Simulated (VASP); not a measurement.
Calculation: PBE GGA with D4 dispersion, VASP's PBE PAW potentials (set 64) (plane waves; VASP 6.6.1).

Input for VASP

### POSCAR
```
MgSe
1
    0.0000000000     2.6639240944     2.6639240944
    2.6639240944     0.0000000000     2.6639240944
    2.6639240944     2.6639240944     0.0000000000
Mg Se
1 1
Direct
  0.0000000000   0.0000000000   0.0000000000
  0.5000000000   0.5000000000   0.5000000000
```

INCAR:
```
! general
SYSTEM  = MgSe
PREC    = Accurate
ENCUT   = 520
LREAL   = .FALSE.
LASPH   = .TRUE.

! electronic loop
EDIFF   = 1E-7
NELM    = 100   ! most electronic steps
ALGO    = Normal
LMAXMIX = 4   ! l cut-off of mixed one-centre charges

! smearing
ISMEAR  = 0   ! Gaussian
SIGMA   = 0.05

! functional
GGA     = PE
IVDW    = 13

! ions
ISIF    = 2   ! forces and stress, cell fixed

! output
LWAVE   = .FALSE.
LCHARG  = .FALSE.
```

KPOINTS:
```
Automatic mesh
0
Gamma
8 8 8
0 0 0
```

POTCAR, in this order: Mg Se (PBE.64 set). Program: vasp_std.

What VASP printed:

**OSZICAR**
```
       N       E                     dE             d eps       ncg     rms          rms(c)
DAV:   1     0.238886248442E+02    0.23889E+02   -0.37177E+03   480   0.823E+02
DAV:   2    -0.671992387925E+01   -0.30609E+02   -0.29326E+02   552   0.101E+02
DAV:   3    -0.768088033464E+01   -0.96096E+00   -0.96096E+00   568   0.246E+01
DAV:   4    -0.768427546092E+01   -0.33951E-02   -0.33951E-02   720   0.172E+00
DAV:   5    -0.768427765147E+01   -0.21905E-05   -0.21905E-05   584   0.372E-02    0.312E+00
DAV:   6    -0.744930955628E+01    0.23497E+00   -0.46924E-01   496   0.333E+00    0.203E+00
DAV:   7    -0.740862812448E+01    0.40681E-01   -0.22021E-01   592   0.242E+00    0.971E-01
DAV:   8    -0.740859995821E+01    0.28166E-04   -0.78036E-03   536   0.660E-01    0.201E-01
DAV:   9    -0.740858050591E+01    0.19452E-04   -0.91359E-05   624   0.782E-02    0.114E-01
DAV:  10    -0.740860010713E+01   -0.19601E-04   -0.10968E-04   600   0.631E-02    0.275E-02
DAV:  11    -0.740859565971E+01    0.44474E-05   -0.18472E-05   544   0.215E-02    0.942E-03
DAV:  12    -0.740859582033E+01   -0.16062E-06   -0.18181E-06   624   0.795E-03    0.203E-03
DAV:  13    -0.740859577123E+01    0.49096E-07   -0.40488E-08   312   0.138E-03
   1 F= -.80598731E+01 E0= -.80598731E+01  d E =-.592630E-13
```

OUTCAR:
```
------------------------ aborting loop because EDIFF is reached ----------------------------------------
  Edisp (eV):   -0.65128
  FORCE on cell =-STRESS in cart. coord.  units (eV):
  Direction    XX          YY          ZZ          XY          YZ          ZX
  --------------------------------------------------------------------------------------
  Total       1.10922     1.10922     1.10922     0.00000    -0.00000     0.00000
  in kB      47.00375    47.00375    47.00375     0.00000    -0.00000     0.00000
  external pressure =       47.00 kB  Pullay stress =        0.00 kB
  volume of cell :       37.81
      direct lattice vectors                 reciprocal lattice vectors
     0.000000000  2.663924094  2.663924094    -0.187693036  0.187693036  0.187693036
     2.663924094  0.000000000  2.663924094     0.187693036 -0.187693036  0.187693036
     2.663924094  2.663924094  0.000000000     0.187693036  0.187693036 -0.187693036
 POSITION                                       TOTAL-FORCE (eV/Angst)
 -----------------------------------------------------------------------------------
      0.00000      0.00000      0.00000        -0.000000     -0.000000     -0.000000
      2.66392      2.66392      2.66392         0.000000      0.000000      0.000000
 -----------------------------------------------------------------------------------
    total drift:                                0.000000      0.000000      0.000000
  FREE ENERGIE OF THE ION-ELECTRON SYSTEM (eV)
  ---------------------------------------------------
  free  energy   TOTEN  =        -8.0598730912 eV

  energy  without entropy=       -8.0598730912  energy(sigma->0) =       -8.05987309
```
(Selected blocks of OUTCAR.)

The compound is MgSe in the rock salt structure. This cell is one point of a volume scan, at 0.94 of the reference volume.
